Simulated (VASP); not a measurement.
A periodic (110) film of C (diamond) under uniaxial in-plane strain along [001], the other in-plane axis held at its unstrained length, normal axis and ions relaxed with LDA. Gaps from mBJ in VASP (PAW), over mesh and path in the film cell's folded zone.

| strain (%) | gap (eV) |
|---|---|
| -1 | 4.720 |
| +1 | 4.827 |

Q: Take the line through the two rows and predict the gap at +2 %.

A: The slope is 0.054 eV per cent, which gives 4.774 + (0.054)(+2) = 4.88 eV. The run gave 4.67 eV, -0.21 eV from the line, so the dependence isn't linear over this range; another valley or band may have taken over.

Runs of the series that failed, ran out of time, didn't relax or are held back are left out.

The compound is C in the diamond structure.
